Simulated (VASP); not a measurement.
Method: PBE GGA, VASP's PBE PAW potentials (set 64) (plane waves; VASP 6.6.1).

VASP ran on this input.

File POSCAR:
```
BAs
3.3362570
  0.0000000000   0.7163782646   0.6977121367
  0.6958600611   0.0000000000   0.6977121367
  0.6958600611   0.7163782646   0.0000000000
B As
1 1
Cart
  0.0000000000   0.0000000000   0.0000000000
  0.3693945300   0.3581891323   0.3488560683
```

**INCAR**
```
! general
SYSTEM  = BAs
PREC    = Accurate
ENCUT   = 520
LREAL   = F   ! projection in real space or not
LASPH   = T

! electronic loop
EDIFF   = 1E-6   ! SCF stop (eV)
NELM    = 100
ALGO    = Normal
LMAXMIX = 4

! smearing
ISMEAR  = 0   ! Gaussian
SIGMA   = 0.05

! functional
GGA     = PE

! ions
ISIF    = 2   ! forces and stress, cell fixed

! output
LWAVE   = F
LCHARG  = F
```

KPOINTS:
```
Automatic
0
Gamma
  9 9 9
```

POTCAR, in this order: B As (PBE.64 set). Program: vasp_std.

The resulting files:

File OSZICAR:
```
       N       E                     dE             d eps       ncg     rms          rms(c)
DAV:   1     0.138895365750E+02    0.13890E+02   -0.40478E+03  3296   0.895E+02
DAV:   2    -0.116961761448E+02   -0.25586E+02   -0.24504E+02  4952   0.109E+02
DAV:   3    -0.120315188395E+02   -0.33534E+00   -0.33534E+00  3696   0.167E+01
DAV:   4    -0.120320497060E+02   -0.53087E-03   -0.53087E-03  5056   0.670E-01
DAV:   5    -0.120320498579E+02   -0.15189E-06   -0.15232E-06  3728   0.816E-03    0.534E+00
DAV:   6    -0.113612120606E+02    0.67084E+00   -0.20621E+00  3392   0.765E+00    0.264E+00
DAV:   7    -0.112885021299E+02    0.72710E-01   -0.25378E-01  4680   0.303E+00    0.100E+00
DAV:   8    -0.112807010964E+02    0.78010E-02   -0.22807E-02  3448   0.107E+00    0.129E-01
DAV:   9    -0.112810351544E+02   -0.33406E-03   -0.57344E-04  4336   0.203E-01    0.760E-02
DAV:  10    -0.112812115525E+02   -0.17640E-03   -0.28457E-04  3896   0.126E-01    0.177E-02
DAV:  11    -0.112812163300E+02   -0.47775E-05   -0.99324E-06  4968   0.255E-02    0.156E-02
DAV:  12    -0.112812157441E+02    0.58590E-06   -0.23926E-06  3480   0.109E-02
   1 F= -.11281216E+02 E0= -.11281216E+02  d E =-.182383E-13
```

File OUTCAR:
```
------------------------ aborting loop because EDIFF is reached ----------------------------------------
  FORCE on cell =-STRESS in cart. coord.  units (eV):
  Direction    XX          YY          ZZ          XY          YZ          ZX
  --------------------------------------------------------------------------------------
  Total        2.3207471      1.3852542      2.3379888      0.0000000     -0.7275456      0.0000000
  in kB      143.9425942     85.9193476    145.0119938      0.0000000    -45.1254672      0.0000000
  external PRESSURE =     124.9579785 kB  Pullay stress =       0.0000000 kB
  volume of cell :       25.83
      direct lattice vectors                 reciprocal lattice vectors
     0.000000000  2.390022000  2.327747000    -0.215371680  0.209203095  0.214799976
     2.321568000  0.000000000  2.327747000     0.215371680 -0.209203095  0.214799976
     2.321568000  2.390022000  0.000000000     0.215371680  0.209203095 -0.214799976
  FREE ENERGIE OF THE ION-ELECTRON SYSTEM (eV)
  ---------------------------------------------------
  free  energy   TOTEN  =       -11.2812157441 eV

  energy  without entropy=      -11.2812157441  energy(sigma->0) =      -11.28121574
```
(Selected blocks of OUTCAR.)

The compound is BAs in the zinc blende structure. The cell was not relaxed at this level, atoms are displaced from their ideal sites.
